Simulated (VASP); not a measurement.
Method: PBE GGA, VASP's PBE PAW potentials (set 64) (plane waves; VASP).

Input for VASP

**INCAR**
```
! general
SYSTEM   =  MgSe
PREC     =  Normal
ENCUT    =  500
LREAL    =  .FALSE.
LASPH    =  .TRUE.
NBANDS   =  120

! electronic loop
EDIFF    =  1E-8
NELM     =  1
ALGO     =  Exact

! smearing
ISMEAR   =  0
SIGMA    =  0.01

! functional
GGA      =  PE

! output
LWAVE    =  .TRUE.
LCHARG   =  .FALSE.

! other
LOPTICS  =  .TRUE.
```

**POSCAR**
```
MgSe
1
    0.0000000000     2.7300000000     2.7300000000
    2.7300000000     0.0000000000     2.7300000000
    2.7300000000     2.7300000000     0.0000000000
Mg Se
1 1
Direct
  0.0000000000   0.0000000000   0.0000000000
  0.5000000000   0.5000000000   0.5000000000
```

File KPOINTS:
```
Automatic mesh
0
Gamma
6 6 6
0 0 0
```

POTCAR, in this order: Mg_sv_GW Se_GW (PBE.64 set). Program: vasp_std. Read from the step before: WAVECAR.

The run wrote:

### OUTCAR
```
 ion  position               nearest neighbor table
   1  0.000  0.000  0.000-
   2  0.500  0.500  0.500-
  LATTYP: Found a face centered cubic cell.
 ALAT       =     5.4600000000
 Subroutine PRICEL returns:
 Original cell was already a primitive cell.
 Subroutine GETGRP returns: Found 48 space group operations
The static configuration has the point symmetry O_h .
The dynamic configuration has the point symmetry O_h .
 Subroutine INISYM returns: Found 48 space group operations
 Subroutine IBZKPT returns following result:
 Found     16 irreducible k-points:

 Following reciprocal coordinates:
            Coordinates               Weight
  0.000000  0.000000  0.000000      1.000000
  0.166667  0.000000  0.000000      8.000000
  0.333333  0.000000  0.000000      8.000000
  0.500000  0.000000  0.000000      4.000000
  0.166667  0.166667  0.000000      6.000000
  0.333333  0.166667  0.000000     24.000000
  0.500000  0.166667  0.000000     24.000000
 -0.333333  0.166667  0.000000     24.000000
 -0.166667  0.166667  0.000000     12.000000
  0.333333  0.333333  0.000000      6.000000
  0.500000  0.333333  0.000000     24.000000
 -0.333333  0.333333  0.000000     12.000000
  0.500000  0.500000  0.000000      3.000000
  0.500000  0.333333  0.166667     24.000000
 -0.333333  0.333333  0.166667     24.000000
 -0.333333  0.500000  0.166667     12.000000
   k-points           NKPTS =     16   k-points in BZ     NKDIM =     16   number of bands    NBANDS=    120
   number of dos      NEDOS =    301   number of ions     NIONS =      2
   total plane-waves  NPLWV =  13824
   dimension x,y,z NGX =    24 NGY =   24 NGZ =   24
   dimension x,y,z NGXF=    48 NGYF=   48 NGZF=   48
   ions per type =               1   1
   PREC   = normal    normal or accurate (medium, high low for compatibility)
   ISTART =      1    job   : 0-new  1-cont  2-samecut
...
```

File OSZICAR:
```
       N       E                     dE             d eps       ncg     rms          rms(c)
DIA:   1    -0.216200936846E+02   -0.21620E+02    0.00000E+00     0   0.000E+00
   1 F= -.21620094E+02 E0= -.21620094E+02  d E =0.000000E+00
 imaginary and real dielectric function
```

OUTCAR:
```
 val. band max:        3.4603683386   @ k =   0.0000   0.0000   0.0000

 cond. band min:       5.2608570234   @ k =   0.5000   0.5000   0.0000



 k-point     1 :       0.0000    0.0000    0.0000
  band No.  band energies     occupation
      1     -71.8787      2.00000
      2     -38.6355      2.00000
      3     -38.6354      2.00000
      4     -38.6354      2.00000
      5      -9.4569      2.00000
      6       3.4604      2.00000
      7       3.4604      2.00000
      8       3.4604      2.00000
      9       6.0160      0.00000
     10      10.8700      0.00000
     11      10.8700      0.00000
     12      10.8700      0.00000
     13      13.4187      0.00000
     14      13.4187      0.00000
     15      14.4253      0.00000
     16      14.6962      0.00000
     17      14.6962      0.00000
     18      14.6963      0.00000
     19      21.5263      0.00000
     20      29.8324      0.00000
     21      29.8324      0.00000
     22      29.8324      0.00000
     23      32.7338      0.00000
     24      32.7338      0.00000
     25      32.7338      0.00000
     26      33.8865      0.00000
     27      33.8867      0.00000
     28      33.8867      0.00000
     29      34.4301      0.00000
     30      34.4301      0.00000
     31      37.5304      0.00000
     32      37.5304      0.00000
     33      42.4889      0.00000
     34      43.6430      0.00000
     35      43.6430      0.00000
     36      43.6430      0.00000
     37      45.1350      0.00000
     38      45.1351      0.00000
     39      45.1351      0.00000
     40      48.3810      0.00000
     41      48.3815      0.00000
     42      48.3815      0.00000
     43      48.5334      0.00000
     44      49.3745      0.00000
     45      49.3747      0.00000
     46      49.3747      0.00000
     47      50.0620      0.00000
     48      50.0620      0.00000
     49      50.0620      0.00000
     50      51.8371      0.00000
     51      51.8371      0.00000
     52      51.8372      0.00000
...
```

The density is held fixed in this step, so its total energy and stress have no physical meaning.

The compound is MgSe in the rock salt structure. The cell was not relaxed at this level.
